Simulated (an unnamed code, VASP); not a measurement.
**Cu (Cu strained to the junction's net): VASP beside the unnamed code**

Wanted: the spread between two codes on one cell, functional and k mesh. The structure shown is the end of the unnamed-code relaxation below.

Main program and level: unnamed code; plane waves, with VASP 6.6.1 beside it; single point at PBE.

### Step 1. The structure

The structure is cubic, space group Fm-3m (No. 225). Conventional cell: a = 3.628 Å, b = 3.628 Å, c = 3.628 Å, α = 90.00°, β = 90.00°, γ = 90.00°. Cu has 12 Cu at 2.56 to 2.57 Å nearest. That group holds within 0.01 Å; judged at 0.001 Å it is I4/mmm (No. 139).

### Step 2. The unnamed code: relaxation, PBE

The unnamed code runs on its default PAW (the set named soft_2) files.

This run makes the geometry at which the two programs are then compared.

input.yaml

```yaml
crystal:
  lattice:
    - [2.567, 0.0, 0.0]
    - [0.0, 2.567, 0.0]
    - [0.0, 0.0, 3.6297996498]
  atoms:
    - { symbol: Cu, position: [0.0, 0.0, 0.0] }
    - { symbol: Cu, position: [0.5, 0.5, 0.5] }
kpoints:
  mp_grid: { grid: [14, 14, 9] }
scf:
  occupations: { method: fermi_dirac, width: 0.1 }
  max_iter: 150
hamiltonian:
  xc: pbe
relax:
  f_tol: 0.01
  max_steps: 40
  cell: { fix: [a, b, angles] }
```

The run is started by

```sh
> dft run input.yaml --threads 4 --pin off --max-ram 12288MiB --backend cpu --events-out ev --progress --plain --runs-dir out
```

Numbers of over 12 decimals in the logs are rounded to 6 here.

Log:

```text
Engine: dft, aarch64-unknown-linux-gnu
Pseudopotentials: kind: paw
Pseudopotential: Cu, paw, valence charge 19, recommended cutoff 420 eV (normal), Cu.paw
Functional definition: PBE
  parameter kappa = 0.804
  parameter beta = 0.066725
  exchange = pbe_x(kappa = kappa, mu = beta*pi^2/3)
  correlation = pbe_c(beta = beta)
Crystal: 2 atoms, lattice volume = 23.919 Å³
Basis set: ecut = 420 eV, 481 PW (Γ), exchange–correlation on 36×36×50 points (8 copies of the dense FFT grid, shifted against one another)
Bands: 23, of which v1, the nominal top of the filled ones, is band 19 counted from 1 (18 counted from 0)
Symmetry: 32 space group operations
Space group: I4/mmm (ITA 139), of the structure as read, at distance tolerance 2.9e-5 Å
k-points: 180 of 1764
Non-local potential: Cu, projectors of the file, l = 0: 3, l = 1: 2, l = 2: 3, l = 3: 1
PAW form: soft (Blöchl's): semilocal exchange-correlation on the pseudo side does not see the compensation charge
PAW one-centre angular grid: Cu, 590 points (default); XC on 64 Gauss nodes
Initial density: superposition of atomic densities (neutral atoms: chi_scale 0, normalization atom), corrected by the library's trained network
Initial wavefunctions: pseudopotential atomic-orbital guess
Functional: x = pbe(κ = 0.804, μ = 0.219515), c = pbe(β = 0.066725)
SCF iter   1: F=—  HF=-13250.359682 eV  |F-HF|=—  |Δ(HF+E_count)|=         —  Δρ=7.13e-4  dr2=2.55e-5  ethr=1.77e-3  ⟨swp⟩=4.9  Hψ=15039  notcnv=0
preconditioner: auto → none  [metal: Δε(μ)=0.121 eV  Ē_g=10.628 eV  σ=0.100 eV  W_gap=0.29  n_scr=6 (ndim 8)  ℏωp=35.6 eV  f_vac=0.000  D(μ)=0.56/eV (n_scr^D=2)  sad-step TF]
SCF iter   2: F=—  HF=-13250.360012 eV  |F-HF|=—  |Δ(HF+E_count)|=   3.30e-4  Δρ=4.85e-4  dr2=2.04e-5  ethr=6.71e-8  ⟨swp⟩=3.1  Hψ=11358  notcnv=0
SCF iter   3: F=—  HF=-13250.360039 eV  |F-HF|=—  |Δ(HF+E_count)|=   2.70e-5  Δρ=1.83e-4  dr2=1.96e-6  ethr=5.37e-8  ⟨swp⟩=2.0  Hψ=6037  notcnv=0
iter 4 did not close the SCF: its close was put off for the readings that it lacked (scf_convergence_deferred on its scf_iter line)
SCF iter   4: F=-13250.360044 eV  HF=-13250.360044 eV  |F-HF|=9.44e-8  |Δ(HF+E_count)|=   4.94e-6  Δρ=2.53e-5  dr2=4.48e-8  ethr=5.15e-9  ⟨swp⟩=2.0  Hψ=6115  notcnv=0
iter 5 did not close the SCF: its close was put off for the readings that it lacked (scf_convergence_deferred on its scf_iter line)
SCF iter   5: F=-13250.360044 eV  HF=-13250.360044 eV  |F-HF|=2.31e-10  |Δ(HF+E_count)|=   1.01e-7  Δρ=3.42e-6  dr2=5.44e-10  ethr=1.18e-10  ⟨swp⟩=2.1  Hψ=5943  notcnv=0
SCF iter   6: F=-13250.360044 eV  HF=-13250.360044 eV  |F-HF|=9.09e-12  |Δ(HF+E_count)|=   1.08e-9  Δρ=2.59e-7  dr2=8.84e-12  ethr=1.43e-12  ⟨swp⟩=1.8  Hψ=12656  notcnv=0
SCF 1 converged in 6 iterations: F = -13250.360044 eV  dr2 = 8.84e-12
  greatest PAW one-centre occupation: 1.000 electrons in one spin orbital (limit 2), on the Cu atom at site 1 (counted from 0), in its partial waves of l = 0
relax step   1: F+E_penalty+E_count = -13250.36004403 eV  Δ(F+E_penalty+E_count) = +0.000e0 eV  max|allowed force component| = 1.509e-29 eV/Å  Δτ_max = 0.0000 Å  P = -0.041 GPa  Ω = 23.919 Å³  fix = [a, b, alpha, beta, gamma]  reactions: a +0.088, b +0.088 GPa  (6 SCF iters, dr2 threshold 1.00e-7 eV, accepted)
[...]
relax step   2: F+E_penalty+E_count = -13250.36007876 eV  Δ(F+E_penalty+E_count) = -3.473e-5 eV  max|allowed force component| = 9.023e-30 eV/Å  Δτ_max = 0.0000 Å  P = +0.048 GPa  Ω = 23.903 Å³  energy of the carried Pulay correction = +1.158e-5 eV  fix = [a, b, alpha, beta, gamma]  reactions: a +0.165, b +0.165 GPa  (6 SCF iters, dr2 threshold 2.00e-7 eV, accepted)
[...]
relax step   3: F+E_penalty+E_count = -13250.36011184 eV  Δ(F+E_penalty+E_count) = -3.308e-5 eV  max|allowed force component| = 4.363e-30 eV/Å  Δτ_max = 0.0000 Å  P = +0.193 GPa  Ω = 23.879 Å³  energy of the carried Pulay correction = +3.037e-5 eV  fix = [a, b, alpha, beta, gamma]  reactions: a +0.289, b +0.289 GPa  (6 SCF iters, dr2 threshold 8.66e-8 eV, accepted)
[...]
relax step   4: F+E_penalty+E_count = -13250.36007727 eV  Δ(F+E_penalty+E_count) = +3.457e-5 eV  max|allowed force component| = 5.226e-30 eV/Å  Δτ_max = 0.0000 Å  P = +0.196 GPa  Ω = 23.879 Å³  fix = [a, b, alpha, beta, gamma]  reactions: a +0.291, b +0.291 GPa  stress off target by 5.25e-3 GPa on what of the cell is left free  SCF on the basis re-selected at this cell (its energy is not comparable with the rows above)  (8 SCF iters)
basis re-selected at this cell: Δ(F+E_penalty+E_count) = +3.457e-5 eV, ΔP = +0.003 GPa vs the last step (what re-selecting the basis moved, of the pressure what is left beyond the Pulay correction that the steps carried, after the strain that the cell walked since its last selection, with what the two solves' SCF thresholds leave and, on support functions, any second-order correction that the steps lacked; it is no m [...]
SCF converged after 8 iterations
Free energy (F): -13250.360077 eV
Harris-Foulkes:  -13250.360077 eV  (|F-HF|=3.64e-12)
Internal energy: -13250.341105 eV  (E = F + TS)
E sigma→0 (E₀):  -13250.350591 eV
Entropy (-TS):   -0.018972 eV (-9.486 meV/atom)
Fermi energy:    16.526661 eV
--- Per-component energies (eV) ---
  E_band       = -726.472369
  E_kinetic    = 599.614075
  E_local      = -8140.487833  (includes V_loc(G=0)·N_el)
  E_nonlocal   = 779.700344
  E_hartree    = 3584.749395
  E_xc         = -178.995217
  E_vxc        = -230.981350  (∫ρ·V_xc dr)
  E_paw        = -3325.827260  (= ΣΔE_a)
  E_vpaw       = -903.816925  (= ΣTr[D̂ρ^β])
  E_aug_tail   = 0.000530  (compensation charges beyond the density's cutoff)
  E_ewald      = -6569.095139
  E_smearing   = -0.018972  (= −TS)
  E_closure    = -0.000000  (closes the sum)
  Σ components = -13250.360077   (vs F -13250.360077, Δ=0.00e0)
--- Forces (eV/Å), atoms counted from 1 ---
  atom   1  Cu    -0.00000000     0.00000000     0.00000000
  atom   2  Cu    -0.00000000    -0.00000000     0.00000000
  max |Σ_I F_I| component: 1.77e-29 eV/Å
--- Stress (GPa, compression-positive) ---
        0.290845       0.000000      -0.000000
        0.000000       0.290845      -0.000000
       -0.000000      -0.000000       0.005254
  P = ⅓ Tr σ = 0.1956 GPa (1.956 kbar)
--- Relaxed structure (3 steps of the walk, 3 accepted, 1 SCFs on fresh bases) ---
  F+E_penalty+E_count = -13250.36007727 eV   max|allowed force component| = 5.226e-30 eV/Å   (the final SCF, on the basis selected at the relaxed cell)
  cell:  # Å, volume = 23.8786 Å³
    - [2.567, 0, 0]
    - [0, 2.567, 0]
    - [0, 0, 3.623743]
  atoms:
    - { symbol: Cu, position: [0.0, 0.0, 0.0] }
    - { symbol: Cu, position: [0.5, 0.5, 0.5] }
```

It took 5.8 s on 4 threads of Arm Neoverse V1, shared host; peak memory 0.38 GiB.

### Step 3. VASP: single point, PBE

The same cell, functional, mesh and smearing now go to VASP, with its own data sets and cutoff.

Lines of VASP's logs that name or quote its potential files are left out.

INCAR

```
SYSTEM = Cu
PREC = Accurate
ENCUT = 400
EDIFF = 1E-06
NELM = 100
ISMEAR = -1
SIGMA = 0.1
LREAL = .FALSE.
ALGO = Normal
GGA = PE
NBANDS = 17
LASPH = .TRUE.
LORBIT = 11
LWAVE = .FALSE.
LCHARG = .FALSE.
KPAR = 4
ISIF = 2
```

POSCAR

```
Cu
1.0
    2.5670000000      0.0000000000      0.0000000000
    0.0000000000      2.5670000000      0.0000000000
    0.0000000000      0.0000000000      3.6237429094
Cu
2
Direct
    0.0000000000      0.0000000000      0.0000000000
    0.5000000000      0.5000000000      0.5000000000
```

KPOINTS

```
Automatic mesh
0
Gamma
14 14 9
0 0 0
```

Potentials, in the order of the species: Cu (PBE family, release 64).

The run is started by

```sh
> mpirun -np 4 vasp_std
```

Log:

```text
[banner, memory and clock lines left out]
running    4 mpi-ranks, on    1 nodes
 distrk:  each k-point on    1 cores,    4 groups
 distr:  one band on    1 cores,    1 groups

 POSCAR found type information on POSCAR Cu
 POSCAR found :  1 types and       2 ions
 LDA part: xc-table for (Slater+PW92), standard interpolation
 POSCAR, INCAR and KPOINTS ok, starting setup
 FFT: planning ... GRIDC
 FFT: planning ... GRID_SOFT
 FFT: planning ... GRID
 WAVECAR not read
 entering main loop
       N       E                     dE             d eps       ncg     rms          rms(c)
DAV:   1     0.108013486362E+03    0.10801E+03   -0.91417E+03  6768   0.191E+03
DAV:   2    -0.517388898729E+01   -0.11319E+03   -0.10780E+03  6131   0.270E+02
DAV:   3    -0.922905643941E+01   -0.40552E+01   -0.39516E+01  7111   0.754E+01
DAV:   4    -0.926591209233E+01   -0.36856E-01   -0.36840E-01  7521   0.711E+00
DAV:   5    -0.926645643495E+01   -0.54434E-03   -0.54433E-03  7674   0.739E-01    0.108E+01
DAV:   6    -0.822069163009E+01    0.10458E+01   -0.12569E+01  6458   0.101E+02    0.563E+00
DAV:   7    -0.749188219629E+01    0.72881E+00   -0.24281E+00  6474   0.417E+01    0.744E-01
DAV:   8    -0.747356078019E+01    0.18321E-01   -0.19031E-02  7969   0.196E+00    0.497E-01
DAV:   9    -0.746918733398E+01    0.43734E-02   -0.80176E-03  7022   0.254E+00    0.230E-02
DAV:  10    -0.746921956954E+01   -0.32236E-04   -0.19110E-04  7427   0.166E-01    0.581E-03
DAV:  11    -0.746922003625E+01   -0.46671E-06   -0.24996E-06  7265   0.228E-02
   1 F= -.74692200E+01 E0= -.74598340E+01  d E =-.187720E-01
```

OUTCAR, selected parts (step 3):

```text
ion  position               nearest neighbor table
   1  0.000  0.000  0.000-   2 2.56   2 2.56   2 2.56   2 2.56   2 2.56   2 2.56   2 2.56   2 2.56

  LATTYP: Found a simple tetragonal cell.
 ALAT       =     2.5670000000
 C/A-ratio  =     1.4116645537

 Subroutine GETGRP returns: Found 16 space group operations
 (whereof 16 operations were pure point group operations)

The static configuration has the point symmetry D_4h.

 Found    180 irreducible k-points:

   k-points           NKPTS =    180   k-points in BZ     NKDIM =    180   number of bands    NBANDS=     17

   dimension x,y,z NGX =    18 NGY =   18 NGZ =   24
   dimension x,y,z NGXF=    36 NGYF=   36 NGZF=   48

   ENCUT  =  400.0 eV  29.40 Ry    5.42 a.u.   4.19  4.19  5.91*2*pi/ulx,y,z

   NELECT =      22.0000    total number of electrons

 k-points in reciprocal lattice and weights: Automatic mesh
   0.00000000  0.00000000  0.00000000       0.001
   0.07142857  0.00000000  0.00000000       0.002
   0.14285714  0.00000000  0.00000000       0.002
   0.21428571  0.00000000  0.00000000       0.002
   0.28571429  0.00000000  0.00000000       0.002
   0.35714286  0.00000000  0.00000000       0.002
   0.42857143  0.00000000  0.00000000       0.002
   0.50000000  0.00000000  0.00000000       0.001
   0.07142857  0.07142857  0.00000000       0.002
[...]
0.50000000  0.42857143  0.44444444       0.005
   0.50000000  0.50000000  0.44444444       0.001

 average (electrostatic) potential at core
       1 -63.8104       2 -63.8104

 E-fermi :   7.4347

 k-point     1 :       0.0000    0.0000    0.0000
  band No.  band energies     occupation
    ...
      7       5.2608      2.00000
      8       5.2686      2.00000
      9       5.8056      2.00000
     10       5.9629      2.00000
     11       5.9629      2.00000
     12       8.9812      0.00000
     13      14.5180      0.00000
     14      20.4181      0.00000
     15      20.4181      0.00000
     16      24.8918      0.00000
    ...

 k-point     2 :       0.0714    0.0000    0.0000
  band No.  band energies     occupation
    ...
      7       5.2405      2.00000
      8       5.2707      2.00000
      9       5.7638      2.00000
     10       5.7719      2.00000
     11       5.9468      2.00000
     12       9.2987      0.00000
     13      14.5634      0.00000
     14      19.1050      0.00000
     15      20.5949      0.00000
     16      25.5347      0.00000
    ...

 k-point     3 :       0.1429    0.0000    0.0000
  band No.  band energies     occupation
    ...
      7       5.1826      2.00000
      8       5.2883      2.00000
      9       5.3584      2.00000
     10       5.6484      2.00000
     11       5.8988      2.00000
     12      10.0920      0.00000
     13      14.7002      0.00000
     14      16.7603      0.00000
     15      21.1146      0.00000
     16      26.0477      0.00000
    ...

  Total        0.0456750      0.0456750      0.0040199      0.0000000     -0.0000000      0.0000000
  in kB        3.0646456      3.0646456      0.2697211      0.0000000     -0.0000000      0.0000000
  external PRESSURE =       2.1330041 kB  Pullay stress =       0.0000000 kB

  energy-cutoff  :      400.00
  volume of cell :       23.88
      direct lattice vectors                 reciprocal lattice vectors
     2.567000000  0.000000000  0.000000000     0.389559797  0.000000000  0.000000000
     0.000000000  2.567000000  0.000000000     0.000000000  0.389559797  0.000000000
     0.000000000  0.000000000  3.623742909     0.000000000  0.000000000  0.275957767

 POSITION                                       TOTAL-FORCE (eV/Angst)
 -----------------------------------------------------------------------------------
      0.00000      0.00000      0.00000        -0.000000     -0.000000      0.000000
      1.28350      1.28350      1.81187         0.000000      0.000000      0.000000
 -----------------------------------------------------------------------------------
    total drift:                                0.000000     -0.000000     -0.000000

  FREE ENERGIE OF THE ION-ELECTRON SYSTEM (eV)
  ---------------------------------------------------
  free  energy   TOTEN  =        -7.4692200363 eV

  energy  without entropy=       -7.4504479938  energy(sigma->0) =       -7.45983402

 total charge
# of ion       s       p       d       tot
------------------------------------------
    1        0.444   0.375   9.170   9.989
    2        0.444   0.375   9.170   9.989
--------------------------------------------------
tot          0.888   0.750  18.341  19.979

[... 3 further parts left out ...]
```

The run ends at a pressure of 0.21 GPa.

### Step 4. Comparison

Known differences besides the PAW data sets themselves: the data sets hold 38 valence electrons in the unnamed code (default PAW (the set named soft_2) files) and 22 in VASP; the cutoff is 420 eV in the unnamed code and 400 eV in VASP; the unnamed code's pressure holds a Pulay correction, VASP's none. Total energies have different zeros and are not compared.

Both answers:

```csv
quantity,unnamed code,VASP,difference
pressure (GPa),0.20,0.21,-0.02
```

### Step 5. What came out

- difference in pressure (single point, PBE): -0.018 GPa

In words: The difference in pressure is -0.018 GPa (single point, PBE), within the 1 GPa picked in this series as the mark of a large difference. Differences of this kind measure data sets and numerical settings, not the functional's error against experiment.

[Lines on the potential files, build, host, timing and source positions are cut from VASP's logs without a mark.]

[Logs are printed without paths, hosts, clocks, repeated set-up lines and the standing remarks that a program may print on its own settings, such as how far it seeks lower states.]

[Hosts, paths, dates, database ids (printed as entryN), source tags and the programs' standing remarks are cut or masked in the printed files.]
